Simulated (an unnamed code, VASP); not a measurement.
# MoS2: VASP beside the unnamed code

One calculation is typed for both programs; each brings its own data sets. How far apart do they land? The cell is taken from a series of runs on this material, whose earlier steps may have relaxed, scaled, displaced or heated it; both programs get it as it stands.

Program: the unnamed code. Level of theory: plane waves, with VASP 6.6.1 beside it; PBEsol. Results are calculated unless marked as measured.

## (1) Starting point

The cell holds 3 atoms: 1 Mo and 2 S. Cell: a = 3.046 Å, b = 3.046 Å, c = 30.000 Å, α = 90.0°, β = 90.0°, γ = 120.0°. Vacuum lies along c.

## (2) VASP: zone-centre phonons, PBEsol, pair 1

Second derivatives magnify differences that forces hide, and they need a tight electronic threshold.

Lines of VASP's logs that name or quote its potential files are left out.

Contents of INCAR:

```
SYSTEM = MoS2
PREC = Accurate
ENCUT = 500
EDIFF = 1E-08
NELM = 120
ISMEAR = 0
SIGMA = 0.01
LREAL = .FALSE.
ALGO = Normal
GGA = PS
NBANDS = 19
LASPH = .TRUE.
LORBIT = 11
LWAVE = .FALSE.
LCHARG = .FALSE.
ISIF = 2
IBRION = 8
GGA_COMPAT = .FALSE.
EFERMI = MIDGAP
NELMDL = -8
KPAR = 2
```

Contents of POSCAR:

```
MoS2
1.0
    3.0463820622      0.0000000000      0.0000000000
   -1.5231910311      2.6382442555      0.0000000000
    0.0000000000      0.0000000000     30.0000000000
Mo S
1 2
Direct
    0.3333333333      0.6666666667      0.3333333333
    0.6666666666      0.3333333334      0.3864220271
    0.6666666666      0.3333333334      0.2802446394
```

Contents of KPOINTS:

```
Automatic mesh
0
Gamma
12 12 1
0 0 0
```

The projector-augmented-wave data sets are Mo_sv and S (PBE family, release 64).

Command:

```sh
$ mpirun -np 2 vasp_std
```

Numbers of over 12 decimals in the logs are rounded to 6 here.

The program printed:

```text
[banner, memory and clock lines left out]
running    2 mpi-ranks, on    1 nodes
 distrk:  each k-point on    1 cores,    2 groups
 distr:  one band on    1 cores,    1 groups

 POSCAR found type information on POSCAR MoS
 POSCAR found :  2 types and       3 ions
|                                                                             |
|               ----> ADVICE to this user running VASP <----                  |
|                                                                             |
|     You enforced a specific xc type in the INCAR file but a different       |
|     [... a line on the potential file left out ...]
|     I HOPE YOU KNOW WHAT YOU ARE DOING!                                     |
|                                                                             |

 LDA part: xc-table for (Slater+PW92), standard interpolation
 POSCAR, INCAR and KPOINTS ok, starting setup
 FFT: planning ... GRIDC
 FFT: planning ... GRID_SOFT
 FFT: planning ... GRID
 WAVECAR not read
 entering main loop
       N       E                     dE             d eps       ncg     rms          rms(c)
DAV:   1     0.152111252801E+03    0.15211E+03   -0.12922E+04  1018   0.101E+03
DAV:   2    -0.122544686392E+02   -0.16437E+03   -0.16002E+03  1048   0.219E+02
DAV:   3    -0.245319388904E+02   -0.12277E+02   -0.12223E+02   954   0.568E+01
DAV:   4    -0.246875870507E+02   -0.15565E+00   -0.15525E+00   950   0.714E+00
DAV:   5    -0.246907512941E+02   -0.31642E-02   -0.31630E-02   975   0.968E-01
DAV:   6    -0.246908652422E+02   -0.11395E-03   -0.11394E-03   978   0.167E-01
DAV:   7    -0.246908705015E+02   -0.52593E-05   -0.52590E-05   984   0.312E-02
DAV:   8    -0.246908707848E+02   -0.28332E-06   -0.28328E-06   986   0.671E-03    0.282E+01
DAV:   9    -0.236721725735E+02    0.10187E+01   -0.80995E+00   778   0.186E+01    0.949E+00
DAV:  10    -0.235556996706E+02    0.11647E+00   -0.45471E+00   785   0.122E+01    0.643E+00
DAV:  11    -0.233394455297E+02    0.21625E+00   -0.12092E+00   794   0.676E+00    0.173E+00
DAV:  12    -0.233393402405E+02    0.10529E-03   -0.43651E-02   857   0.128E+00    0.103E+00
DAV:  13    -0.233343220696E+02    0.50182E-02   -0.23754E-02   824   0.103E+00    0.111E-01
DAV:  14    -0.233340572044E+02    0.26487E-03   -0.96326E-04   854   0.217E-01    0.677E-02
[...]
DAV:  24    -0.233347925924E+02   -0.77249E-05   -0.28577E-07   763   0.128E-03    0.591E-04
DAV:  25    -0.233347944774E+02   -0.18850E-05   -0.25485E-08   827   0.492E-04    0.280E-04
DAV:  26    -0.233347957469E+02   -0.12695E-05   -0.19060E-08   728   0.532E-04    0.307E-04
DAV:  27    -0.233347959168E+02   -0.16995E-06   -0.30886E-10   649   0.140E-04    0.890E-05
DAV:  28    -0.233347960606E+02   -0.14371E-06   -0.70225E-11   595   0.935E-05    0.442E-05
DAV:  29    -0.233347960742E+02   -0.13662E-07    0.65385E-10   508   0.305E-05    0.264E-05
DAV:  30    -0.233347960842E+02   -0.10030E-07    0.58106E-10   492   0.284E-05    0.467E-06
DAV:  31    -0.233347960848E+02   -0.56571E-09    0.65770E-10   463   0.117E-05
   1 F= -.23334796E+02 E0= -.23334796E+02  d E =0.000000E+00
 Linear response reoptimize wavefunctions to high precision
DAV:   1    -0.233347960855E+02   -0.73533E-09    0.67669E-10   470   0.768E-06
DAV:   2    -0.233347960856E+02   -0.30923E-10    0.66689E-10   481   0.258E-06
 Linear response DOF=           4
 Linear response progress:
  Degree of freedom:   1/  4
       N       E                     dE             d eps       ncg     rms          rms(c)
RMM:   1    -0.760112072925E+00   -0.76011E+00    0.36937E+00  3104   0.202E+01
RMM:   2    -0.557090539241E+00    0.20302E+00   -0.27261E-01  4247   0.347E+00    0.195E-01
RMM:   3    -0.555860002880E+00    0.12305E-02   -0.76001E-03  5335   0.535E-01    0.107E-01
RMM:   4    -0.554552225482E+00    0.13078E-02   -0.87719E-04  6122   0.185E-01    0.353E-02
RMM:   5    -0.554400624381E+00    0.15160E-03   -0.85773E-05  6364   0.534E-02    0.730E-03
RMM:   6    -0.554473666088E+00   -0.73042E-04   -0.17128E-05  5972   0.178E-02    0.192E-03
RMM:   7    -0.554504973692E+00   -0.31308E-04    0.44094E-06  6204   0.710E-03    0.101E-03
RMM:   8    -0.554513338020E+00   -0.83643E-05   -0.18009E-07  6280   0.314E-03    0.406E-04
RMM:   9    -0.554508903163E+00    0.44349E-05   -0.85352E-07  6134   0.172E-03    0.130E-04
RMM:  10    -0.554511412237E+00   -0.25091E-05   -0.68806E-07  6093   0.858E-04    0.549E-05
RMM:  11    -0.554512680144E+00   -0.12679E-05   -0.41522E-07  6301   0.472E-04    0.218E-05
RMM:  12    -0.554512968482E+00   -0.28834E-06   -0.38967E-08  6726   0.252E-04    0.127E-05
RMM:  13    -0.554513300429E+00   -0.33195E-06   -0.10710E-07  6248   0.153E-04    0.348E-06
RMM:  14    -0.554513253832E+00    0.46597E-07   -0.29629E-08  6262   0.902E-05    0.422E-06
RMM:  15    -0.554513323761E+00   -0.69929E-07   -0.24002E-08  6381   0.615E-05    0.286E-06
RMM:  16    -0.554513370133E+00   -0.46372E-07   -0.46500E-09  6396   0.449E-05    0.198E-06
RMM:  17    -0.554513402683E+00   -0.32550E-07    0.18140E-10  6402   0.357E-05    0.121E-06
RMM:  18    -0.554513434936E+00   -0.32253E-07   -0.12641E-08  6293   0.308E-05    0.331E-07
RMM:  19    -0.554513436355E+00   -0.14183E-08   -0.16264E-09  5062   0.268E-05    0.348E-07
 first order change of Fermi-energy  -0.83068E-04
 force on displaced ion       1 direction 1 : -22.255   0.000   0.000
 Linear response progress:
  Degree of freedom:   2/  4
       N       E                     dE             d eps       ncg     rms          rms(c)
RMM:   1    -0.982487074560E+00   -0.98249E+00    0.41803E+00   835   0.205E+01
RMM:   2    -0.781654111684E+00    0.20083E+00   -0.27720E-01  1094   0.331E+00    0.218E-01
RMM:   3    -0.780323414988E+00    0.13307E-02   -0.60230E-03  1237   0.517E-01    0.134E-01
RMM:   4    -0.779068888767E+00    0.12545E-02   -0.98023E-04  1430   0.172E-01    0.572E-02
RMM:   5    -0.778745113404E+00    0.32378E-03   -0.20892E-04  1456   0.449E-02    0.151E-02
RMM:   6    -0.778789298449E+00   -0.44185E-04    0.73771E-06  1385   0.169E-02    0.374E-03
RMM:   7    -0.778827592936E+00   -0.38294E-04    0.63762E-07  1330   0.574E-03    0.129E-03
RMM:   8    -0.778832370153E+00   -0.47772E-05    0.29706E-06  1392   0.178E-03    0.399E-04
RMM:   9    -0.778832706218E+00   -0.33606E-06    0.29223E-07  1469   0.735E-04    0.102E-04
RMM:  10    -0.778832395995E+00    0.31022E-06   -0.66175E-07  1428   0.327E-04    0.496E-05
RMM:  11    -0.778832148405E+00    0.24759E-06   -0.30992E-07  1386   0.195E-04    0.402E-05
RMM:  12    -0.778832203968E+00   -0.55563E-07   -0.26018E-07  1364   0.127E-04    0.290E-05
RMM:  13    -0.778832392079E+00   -0.18811E-06   -0.23431E-07  1349   0.120E-04    0.787E-06
RMM:  14    -0.778832371211E+00    0.20868E-07   -0.17056E-07  1374   0.774E-05    0.554E-06
RMM:  15    -0.778832347865E+00    0.23346E-07   -0.27301E-07  1364   0.520E-05    0.243E-06
RMM:  16    -0.778832369337E+00   -0.21472E-07   -0.13366E-07  1326   0.478E-05    0.152E-06
RMM:  17    -0.778832363757E+00    0.55801E-08   -0.18230E-07  1309   0.408E-05    0.919E-07
RMM:  18    -0.778832364225E+00   -0.46857E-09   -0.17636E-07  1276   0.387E-05    0.832E-07
RMM:  19    -0.778832368465E+00   -0.42400E-08   -0.16319E-07  1282   0.339E-05    0.543E-07
RMM:  20    -0.778832381383E+00   -0.12918E-07   -0.34122E-07  1240   0.305E-05    0.250E-07
RMM:  21    -0.778832373251E+00    0.81321E-08   -0.24448E-07  1209   0.299E-05    0.129E-07
RMM:  22    -0.778832375323E+00   -0.20726E-08   -0.27958E-07  1075   0.291E-05    0.852E-08
 first order change of Fermi-energy  -0.47294E-03
 force on displaced ion       1 direction 3 :  -0.000   0.000 -33.015
 Linear response progress:
  Degree of freedom:   3/  4
       N       E                     dE             d eps       ncg     rms          rms(c)
RMM:   1    -0.102000123927E+00   -0.10200E+00   -0.12444E-01  6941   0.176E+00
RMM:   2    -0.885434013796E-01    0.13457E-01   -0.10957E-02  4734   0.541E-01    0.123E-01
RMM:   3    -0.888959477846E-01   -0.35255E-03   -0.49519E-04  4840   0.121E-01    0.705E-02
RMM:   4    -0.891603577509E-01   -0.26441E-03   -0.69980E-05  4904   0.493E-02    0.134E-02
RMM:   5    -0.891408381791E-01    0.19520E-04   -0.37983E-06  5244   0.107E-02    0.571E-03
RMM:   6    -0.891187646373E-01    0.22074E-04   -0.64464E-07  5133   0.405E-03    0.177E-03
RMM:   7    -0.891288646099E-01   -0.10100E-04   -0.12864E-07  5081   0.139E-03    0.532E-04
RMM:   8    -0.891288361441E-01    0.28466E-07   -0.61403E-08  5289   0.354E-04    0.150E-04
RMM:   9    -0.891284298199E-01    0.40632E-06   -0.29262E-08  5178   0.111E-04    0.697E-05
RMM:  10    -0.891279683886E-01    0.46143E-06   -0.71527E-09  4991   0.985E-05    0.145E-05
RMM:  11    -0.891280925387E-01   -0.12415E-06   -0.57010E-08  5274   0.540E-05    0.505E-06
RMM:  12    -0.891281330587E-01   -0.40520E-07    0.14883E-08  5490   0.434E-05    0.167E-06
RMM:  13    -0.891281363972E-01   -0.33384E-08   -0.86153E-09  5163   0.386E-05    0.620E-07
 first order change of Fermi-energy   0.10295E-03
 force on displaced ion       2 direction 1 : -10.580   0.000   0.000
 Linear response progress:
  Degree of freedom:   4/  4
       N       E                     dE             d eps       ncg     rms          rms(c)
RMM:   1    -0.181220761641E+00   -0.18122E+00   -0.12522E-01  1798   0.192E+00
RMM:   2    -0.162991058707E+00    0.18230E-01   -0.14365E-02  1225   0.612E-01    0.405E-01
RMM:   3    -0.163108991180E+00   -0.11793E-03   -0.10751E-03  1156   0.185E-01    0.298E-01
RMM:   4    -0.163382213378E+00   -0.27322E-03   -0.58752E-04  1135   0.138E-01    0.708E-02
RMM:   5    -0.163276846641E+00    0.10537E-03   -0.25733E-04  1121   0.959E-02    0.317E-02
RMM:   6    -0.163286221736E+00   -0.93751E-05   -0.16977E-05  1196   0.225E-02    0.642E-03
RMM:   7    -0.163284820129E+00    0.14016E-05    0.69547E-07  1290   0.600E-03    0.340E-03
RMM:   8    -0.163287488933E+00   -0.26688E-05    0.26639E-07  1249   0.134E-03    0.166E-03
RMM:   9    -0.163291991223E+00   -0.45023E-05    0.69278E-08  1243   0.738E-04    0.666E-04
RMM:  10    -0.163295237923E+00   -0.32467E-05   -0.12412E-08  1281   0.430E-04    0.168E-04
RMM:  11    -0.163297116354E+00   -0.18784E-05    0.21944E-07  1250   0.415E-04    0.236E-04
RMM:  12    -0.163298811424E+00   -0.16951E-05    0.16238E-07  1267   0.295E-04    0.696E-05
RMM:  13    -0.163300090828E+00   -0.12794E-05    0.12849E-07  1304   0.190E-04    0.462E-05
RMM:  14    -0.163300153163E+00   -0.62335E-07    0.70683E-08  1326   0.139E-04    0.374E-05
RMM:  15    -0.163300234859E+00   -0.81695E-07    0.11366E-07  1358   0.987E-05    0.211E-05
RMM:  16    -0.163300262696E+00   -0.27837E-07    0.13270E-07  1358   0.721E-05    0.680E-06
RMM:  17    -0.163300272287E+00   -0.95920E-08    0.14221E-07  1362   0.475E-05    0.465E-06
RMM:  18    -0.163300274877E+00   -0.25895E-08    0.11323E-07  1315   0.392E-05    0.240E-06
RMM:  19    -0.163300284360E+00   -0.94835E-08    0.17044E-07  1260   0.393E-05    0.120E-06
RMM:  20    -0.163300280420E+00    0.39403E-08    0.17598E-07  1191   0.292E-05    0.841E-07
RMM:  21    -0.163300282205E+00   -0.17848E-08    0.19920E-07  1223   0.306E-05    0.579E-07
RMM:  22    -0.163300282772E+00   -0.56687E-09    0.17068E-07  1136   0.267E-05    0.180E-07
RMM:  23    -0.163300282597E+00    0.17458E-09    0.15324E-07  1077   0.256E-05    0.143E-07
RMM:  24    -0.163300282335E+00    0.26250E-09    0.15398E-07   951   0.251E-05    0.791E-08
 first order change of Fermi-energy  -0.37464E+00
 force on displaced ion       2 direction 3 :  -0.000   0.000 -18.183
 Linear response finished
```

OUTCAR, selected parts (step 2):

```text
ion  position               nearest neighbor table
   1  0.333  0.667  0.333-   2 2.37   2 2.37   2 2.37   3 2.37   3 2.37   3 2.37
   2  0.667  0.333  0.386-   1 2.37   1 2.37   1 2.37
   3  0.667  0.333  0.280-   1 2.37   1 2.37   1 2.37

  LATTYP: Found a hexagonal cell.
 ALAT       =     3.0463820622
 C/A-ratio  =     9.8477470611

 Subroutine GETGRP returns: Found 12 space group operations
 (whereof  6 operations were pure point group operations)

The static configuration has the point symmetry C_3v.
 The point group associated with its full space group is D_3h.

 Found     19 irreducible k-points:

   k-points           NKPTS =     19   k-points in BZ     NKDIM =     19   number of bands    NBANDS=     19

   dimension x,y,z NGX =    24 NGY =   24 NGZ =  224
   dimension x,y,z NGXF=    48 NGYF=   48 NGZF=  448

   ENCUT  =  500.0 eV  36.75 Ry    6.06 a.u.   5.55  5.55 54.70*2*pi/ulx,y,z

   NELECT =      26.0000    total number of electrons

 k-points in reciprocal lattice and weights: Automatic mesh
   0.00000000  0.00000000  0.00000000       0.007
   0.08333333  0.00000000  0.00000000       0.042
   0.16666667  0.00000000  0.00000000       0.042
   0.25000000 -0.00000000  0.00000000       0.042
   0.33333333  0.00000000  0.00000000       0.042
   0.41666667  0.00000000  0.00000000       0.042
   0.50000000 -0.00000000  0.00000000       0.021
   0.08333333  0.08333333  0.00000000       0.042
   0.16666667  0.08333333  0.00000000       0.083
[...]
0.33333333  0.25000000  0.00000000       0.083
   0.33333333  0.33333333  0.00000000       0.014

 average (electrostatic) potential at core
       1 -84.1593       2 -94.3219       3 -94.3219

  Total        2.9532599      2.9532599     -0.0272186      0.0000000      0.0000000      0.0000000
  in kB       19.6241846     19.6241846     -0.1808653      0.0000000      0.0000000      0.0000000
  external PRESSURE =      13.0225013 kB  Pullay stress =       0.0000000 kB

  energy-cutoff  :      500.00
  volume of cell :      241.11
      direct lattice vectors                 reciprocal lattice vectors
     3.046382062  0.000000000  0.000000000     0.328258235  0.189519981  0.000000000
    -1.523191031  2.638244256  0.000000000     0.000000000  0.379039961  0.000000000
     0.000000000  0.000000000 30.000000000     0.000000000  0.000000000  0.033333333

 POSITION                                       TOTAL-FORCE (eV/Angst)
 -----------------------------------------------------------------------------------
     -0.00000      1.75883     10.00000         0.000000     -0.000000      0.000000
      1.52319      0.87941     11.59266        -0.000000      0.000000     -0.001180
      1.52319      0.87941      8.40734        -0.000000      0.000000      0.001180
 -----------------------------------------------------------------------------------
    total drift:                                0.000001     -0.000000      0.000030

 Eigenvectors and eigenvalues of the dynamical matrix
 ----------------------------------------------------

   1 f  =   14.488948 THz    91.036747 2PiTHz  483.299294 cm-1    59.921449 meV
             X         Y         Z           dx          dy          dz
     -0.000000  1.758830 10.000000     0.000000   -0.000000   -0.632946
      1.523191  0.879415 11.592661    -0.000000    0.000000    0.547439
      1.523191  0.879415  8.407339    -0.000000    0.000000    0.547439

   2 f  =   12.302445 THz    77.298544 2PiTHz  410.365404 cm-1    50.878803 meV
             X         Y         Z           dx          dy          dz
     -0.000000  1.758830 10.000000     0.000000   -0.000000   -0.000000
      1.523191  0.879415 11.592661    -0.000000    0.000000    0.707107
      1.523191  0.879415  8.407339    -0.000000    0.000000   -0.707107

   3 f  =   11.898976 THz    74.763471 2PiTHz  396.907113 cm-1    49.210188 meV
             X         Y         Z           dx          dy          dz
     -0.000000  1.758830 10.000000     0.000139   -0.632777   -0.000000
      1.523191  0.879415 11.592661    -0.000121    0.547537   -0.000000
      1.523191  0.879415  8.407339    -0.000121    0.547537    0.000000

   4 f  =   11.898976 THz    74.763471 2PiTHz  396.907113 cm-1    49.210188 meV
             X         Y         Z           dx          dy          dz
     -0.000000  1.758830 10.000000     0.632777    0.000139    0.000000
      1.523191  0.879415 11.592661    -0.547537   -0.000121   -0.000000
      1.523191  0.879415  8.407339    -0.547537   -0.000121    0.000000

   5 f  =    8.740010 THz    54.915100 2PiTHz  291.535342 cm-1    36.145759 meV
             X         Y         Z           dx          dy          dz
     -0.000000  1.758830 10.000000     0.000000    0.000000   -0.000000
      1.523191  0.879415 11.592661     0.000038   -0.707107   -0.000000
      1.523191  0.879415  8.407339    -0.000038    0.707107    0.000000

   6 f  =    8.740010 THz    54.915100 2PiTHz  291.535342 cm-1    36.145759 meV
             X         Y         Z           dx          dy          dz
     -0.000000  1.758830 10.000000    -0.000000   -0.000000    0.000000
      1.523191  0.879415 11.592661     0.707107    0.000038   -0.000000
      1.523191  0.879415  8.407339    -0.707107   -0.000038    0.000000

   7 f/i=    0.000351 THz     0.002206 2PiTHz    0.011713 cm-1     0.001452 meV
             X         Y         Z           dx          dy          dz
     -0.000000  1.758830 10.000000    -0.000000    0.000000    0.774196
      1.523191  0.879415 11.592661    -0.000000    0.000000    0.447561
      1.523191  0.879415  8.407339    -0.000000    0.000000    0.447561

   8 f/i=    0.002882 THz     0.018107 2PiTHz    0.096127 cm-1     0.011918 meV
             X         Y         Z           dx          dy          dz
     -0.000000  1.758830 10.000000    -0.590508    0.500893   -0.000000
      1.523191  0.879415 11.592661    -0.341219    0.289436   -0.000000
      1.523191  0.879415  8.407339    -0.341219    0.289436   -0.000000

   9 f/i=    0.002882 THz     0.018107 2PiTHz    0.096127 cm-1     0.011918 meV
             X         Y         Z           dx          dy          dz
     -0.000000  1.758830 10.000000     0.500893    0.590508    0.000000
      1.523191  0.879415 11.592661     0.289436    0.341219    0.000000
      1.523191  0.879415  8.407339     0.289436    0.341219    0.000000

 ELASTIC MODULI CONTR FROM IONIC RELAXATION (kBar)
 Direction    XX          YY          ZZ          XY          YZ          ZX
 --------------------------------------------------------------------------------
 XX        -102.2526    -72.8570   -242.0799      0.0000     -0.0000     -0.0000
 YY         -72.8570   -102.2526   -242.0799     -0.0000     -0.0000     -0.0000
 ZZ        -242.0799   -242.0799   -669.3259     -0.0000     -0.0000     -0.0000
 XY           0.0000     -0.0000     -0.0000    -14.6978      0.0000      0.0000
 YZ          -0.0000     -0.0000     -0.0000      0.0000   -355.2485      0.0000
 ZX          -0.0000     -0.0000     -0.0000      0.0000      0.0000   -288.0337
 --------------------------------------------------------------------------------
```

(Continued in part 2 of 3.)

[Lines on the potential files, build, host, timing and source positions are cut from VASP's logs without a mark.]

[Logs are printed without paths, hosts, clocks, repeated set-up lines and the standing remarks that a program may print on its own settings, such as how far it seeks lower states.]

[Hosts, paths, dates, database ids (printed as entryN), source tags and the programs' standing remarks are cut or masked in the printed files.]

[VASP runs that did not converge can be left out without a line of their own.]
